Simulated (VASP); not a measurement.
# Au2S (R3m) in VASP: single point with PBE

Aim: the single point of Au2S with PBE.

Program: VASP 6.6.1. These are calculated values, not measurements. Logs are shortened: lines on timing, memory, paths and dates and some standing lists are left out, and cuts for length are marked.

## (1) The cell of the first run

It takes space group R3m (No. 160, trigonal). The conventional cell has a = 4.396 Å, b = 4.396 Å, c = 10.768 Å, α = 90.00°, β = 90.00°, γ = 120.00°. S (site symmetry 3m) has 4 Au at 2.04 to 2.55 Å within 2.7 Å. Au (site symmetry 3m) has 1 S at 2.04 Å within 2.7 Å. Au (site symmetry 3m) has 4 S at 2.55 to 3.34 Å and 6 Au at 3.11 Å within 3.4 Å.

## (2) Single point, PBE (mode frozen in, largest shift 0.60 Å)

INCAR reads:

```
SYSTEM = Au2S
PREC = Accurate
ENCUT = 520
EDIFF = 1E-6
ISMEAR = 1
SIGMA = 0.15
LREAL = .FALSE.
LASPH = .TRUE.
NELM = 60
ALGO = Normal
ISIF = 2
LWAVE = .FALSE.
LCHARG = .FALSE.
GGA = PE
NBANDS = 21
```

KPOINTS reads:

```
Automatic mesh
0
G
  12 12 12
  0 0 0
```

POSCAR reads:

```
Au2S
1.0
    0.0000000000      3.1084805263      3.1084805263
    3.1084805263      0.0000000000      3.1084805263
    3.1084805263      3.1084805263      0.0000000000
S Au
1 2
Direct
   -0.1671605268      0.0557201756      0.0557201756
    0.2636042540      0.2454652487      0.2454652487
    0.7636042540      0.7454652487      0.7454652487
```

Potentials or basis: VASP PAW PBE potentials, release 64 (S, Au).

Command:

```
$ cat potpaw_PBE.64/S/POTCAR potpaw_PBE.64/Au/POTCAR > POTCAR
$ mpirun -np 1 vasp_std > vasp.out
```

OUTCAR:

```text
SYSTEM = Au2S
   PREC = Accurate
   ENCUT = 520
   EDIFF = 1E-6
   ISMEAR = 1
   LREAL = .FALSE.
   LASPH = .TRUE.
   NELM = 60
   ISIF = 2
   GGA = PE

 ion  position               nearest neighbor table
   1  0.833  0.056  0.056-   2 2.04   3 2.55   3 2.55   3 2.55   2 2.97   2 2.97   2 2.97
   2  0.264  0.245  0.245-   1 2.04   1 2.97   1 2.97   1 2.97   3 3.11   3 3.11   3 3.11   3 3.11
                             3 3.11   3 3.11
   3  0.764  0.745  0.745-   1 2.55   1 2.55   1 2.55   2 3.11   2 3.11   2 3.11   2 3.11   2 3.11
                             2 3.11

  LATTYP: Found a face centered cubic cell.
 ALAT       =     6.2169610526

  Lattice vectors:

 A1 = (   0.0000000000,   3.1084805263,   3.1084805263)
 A2 = (   3.1084805263,   0.0000000000,   3.1084805263)
 A3 = (   3.1084805263,   3.1084805263,   0.0000000000)

Analysis of symmetry for initial positions (statically):
=====================================================================
 Subroutine PRICEL returns:
 Original cell was already a primitive cell.

 Routine SETGRP: Setting up the symmetry group for a
 face centered cubic supercell.

 Subroutine GETGRP returns: Found  6 space group operations
 (whereof  6 operations were pure point group operations)
 out of a pool of 48 trial point group operations.

The static configuration has the point symmetry C_3v.

Analysis of symmetry for dynamics (positions and initial velocities):
=====================================================================
 Subroutine PRICEL returns:
 Original cell was already a primitive cell.

 Routine SETGRP: Setting up the symmetry group for a
 face centered cubic supercell.

 Subroutine GETGRP returns: Found  6 space group operations
 (whereof  6 operations were pure point group operations)
 out of a pool of 48 trial point group operations.

The dynamic configuration has the point symmetry C_3v.

 Subroutine INISYM returns: Found  6 space group operations
 (whereof  6 operations are pure point group operations),
 and found     1 'primitive' translations

----------------------------------------------------------------------------------------

                                     Primitive cell

  volume of cell :      60.0723

  direct lattice vectors                    reciprocal lattice vectors
[... 73 lines left out ...]
   total plane-waves  NPLWV =  46656
   dimension x,y,z NGX =    36 NGY =   36 NGZ =   36
   dimension x,y,z NGXF=    72 NGYF=   72 NGZF=   72
   ions per type =               1   2
   NGX,Y,Z   is equivalent  to a cutoff of  13.61, 13.61, 13.61 a.u.
   NGXF,Y,Z  is equivalent  to a cutoff of  27.23, 27.23, 27.23 a.u.
 SYSTEM =  Au2S
   PREC   = accura    normal or accurate (medium, high low for compatibility)
   ISTART =      0    job   : 0-new  1-cont  2-samecut
   ICHARG =      2    charge: 1-file 2-atom 10-const
   ISPIN  =      1    spin polarized calculation?
   LNONCOLLINEAR =      F non collinear calculations
   LSORBIT =      F    spin-orbit coupling
   LASPH  =      T    aspherical Exc in radial PAW
   ENCUT  =  520.0 eV  38.22 Ry    6.18 a.u.   8.17  8.17  8.17*2*pi/ulx,y,z
   NELM   =     60;   NELMIN=  2; NELMDL= -5     # of ELM steps
   EDIFF  = 0.1E-05   stopping-criterion for ELM
   LREAL  =      F    real-space projection
[... 7 lines left out ...]
   TEBEG  =    0.0;   TEEND  =   0.0 temperature during run
   PSTRESS=    0.0 pullay stress
   NELECT =      28.0000    total number of electrons
   NUPDOWN=      -1.0000    fix difference up-down
   EMIN   =  10.00;   EMAX   =-10.00  energy-range for DOS
   EFERMI =   0.00;   METHOD = LEGACY
   ISMEAR =     1;   SIGMA  =   0.15  broadening in eV -4-tet -1-fermi 0-gaus
   EFERMI_NEDOS =   21; number of points for ismear=-14 and -15
   IALGO  =     38    algorithm
   IMIX   =      4    mixing-type and parameters
     AMIX     =   0.40;   BMIX     =  1.00
     AMIX_MAG =   1.60;   BMIX_MAG =  1.00
  volume/ion in A,a.u.               =      20.02       135.13
  Fermi-wavevector in a.u.,A,eV,Ry     =   1.269315  2.398657 21.921165  1.611160
  Thomas-Fermi vector in A             =   2.402363
   LORBIT       =      0    0 simple, 1 ext, 2 COOP (PROOUT), +10 PAW based schemes
   GGA     = PE    functional components
   LHFCALC =     F    Hartree Fock is set to
   AEXX    =    0.0000 exact exchange contribution
   IVDW    =     0    specifies the selected vdW correction
   LEPSILON=     F    determine dielectric tensor
   LRPA    =     F    only Hartree local field effects (RPA)
 non-spin polarized calculation
 Methfessel and Paxton  Order N= 1 SIGMA  =   0.15
  energy-cutoff  :      520.00
  volume of cell :       60.07
 maximum number of plane-waves:      1639
 NGX is ok and might be reduce to    36
   NGX = 17   NGY = 17   NGZ = 17

 number of electron      27.9999999 magnetization

 Free energy of the ion-electron system (eV)
  ---------------------------------------------------
  ext. energy  EPLUGINS =         0.00000000
  ---------------------------------------------------
  free energy    TOTEN  =        -8.95561643 eV

  energy without entropy =       -8.95516941  energy(sigma->0) =       -8.95546742

 E-fermi :   6.7509     XC(G=0): -10.8918

 val. band max:        6.7419780087   @ k =  -0.2500   0.0833   0.0000
 cond. band min:       6.7597229784   @ k =   0.0833   0.0000   0.0000
 fundamental gap:      0.0177449697
 Fermi energy:         6.7509081424

 k-point     1 :       0.0000    0.0000    0.0000
  band No.  band energies     occupation
      1      -8.3550      2.00000
      2      -0.4250      2.00000
      3      -0.4250      2.00000
      4      -0.2575      2.00000
      5       1.6339      2.00000
      6       1.6339      2.00000
[... 565 lines left out ...]
     20      15.8050      0.00000
     21      16.8849      0.00000

 [... further k-points ...]
[... 5 lines left out ...]
  --------------------------------------------------------------------------------------
  -------------------------------------------------------------------------------------
  Total        4.4146374      4.4146374      4.4146374     -3.9069488      3.9069488     -3.9069488
  in kB      117.7419346    117.7419346    117.7419346   -104.2014723    104.2014723   -104.2014723
  external PRESSURE =     117.7419346 kB  Pullay stress =       0.0000000 kB

 VOLUME and BASIS-vectors are now :
 -----------------------------------------------------------------------------
  energy-cutoff  :      520.00
  volume of cell :       60.07
      direct lattice vectors                 reciprocal lattice vectors
     0.000000000  3.108480526  3.108480526    -0.160850292  0.160850292  0.160850292
     3.108480526  0.000000000  3.108480526     0.160850292 -0.160850292  0.160850292
     3.108480526  3.108480526  0.000000000     0.160850292  0.160850292 -0.160850292

 POSITION                                       TOTAL-FORCE (eV/Angst)
 -----------------------------------------------------------------------------------
      0.34641      2.76207      2.76207        -2.696133      2.696133      2.696133
      1.52605      1.58243      1.58243         2.982575     -2.982575     -2.982575
      4.63453      4.69091      4.69091        -0.286442      0.286442      0.286442
 -----------------------------------------------------------------------------------
    total drift:                                0.000259     -0.000260     -0.000260

  FREE ENERGIE OF THE ION-ELECTRON SYSTEM (eV)
  ---------------------------------------------------
  free  energy   TOTEN  =        -8.9556164274 eV

  energy  without entropy=       -8.9551694073  energy(sigma->0) =       -8.95546742
```

stdout:

```text
POSCAR found type information on POSCAR S Au
 POSCAR found :  2 types and       3 ions
 scaLAPACK will be used
 LDA part: xc-table for (Slater+PW92), standard interpolation
 POSCAR, INCAR and KPOINTS ok, starting setup
 FFT: planning ... GRIDC
 FFT: planning ... GRID_SOFT
 FFT: planning ... GRID
 WAVECAR not read
 entering main loop
```

Wall time 2.8 min (1 thread of Intel Xeon 6975P-C, shared host); peak memory 0.36 GiB.

What came out:

```yaml
Free_energy: -8.9556 eV
Pressure: 11.8 GPa
Largest_force: 5.166 eV/Å
Band_gap_on_the_k_mesh: zero (band 14 reaches 6.84 eV, above the bottom of band 15 at 6.61 eV)
```

Forces on the atoms (eV/Å):
```
S   -2.696  2.696  2.696
Au   2.983 -2.983 -2.983
Au  -0.286  0.286  0.286
```

Stress tensor (GPa, compression positive):
```
 11.77 -10.42 -10.42
-10.42  11.77  10.42
-10.42  10.42  11.77
```

Caveat: the cell differs from its parent crystal (mode frozen in, largest shift 0.60 Å); spin-orbit coupling is left out, which moves the levels of the heavy elements; forces of over 1 eV/Å act on the atoms, so gaps and moduli don't describe the material at rest.
